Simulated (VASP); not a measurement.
Given:

```
CELL_PARAMETERS angstrom
      4.04669     0.00000     0.00000
     -2.02334     3.50453     0.00000
      0.00000     0.00000     6.64351
ATOMIC_POSITIONS crystal
  Al 0.33333 0.66667 0.00073
  Al 0.66667 0.33333 0.50073
  As 0.33333 0.66667 0.37527
  As 0.66667 0.33333 0.87527
```

All values below come from PBE GGA, VASP's PBE PAW potentials (set 64) (plane waves; VASP). Numerical set-up: 400 eV cut-off, 6×6×4 Γ-centred mesh, Gaussian smearing of 0.050 eV, potentials Al As.

**Question.** Estimate the energy per atom (σ→0).

**Answer.** 
- energy per atom (σ→0): -4.686 eV/atom

Total energies compare only between runs with the same potentials, cut-off and functional.

The structure comes from a computed database's AlAs entry (P6_3mc); how it stands against other phases isn't given here. It was relaxed first.
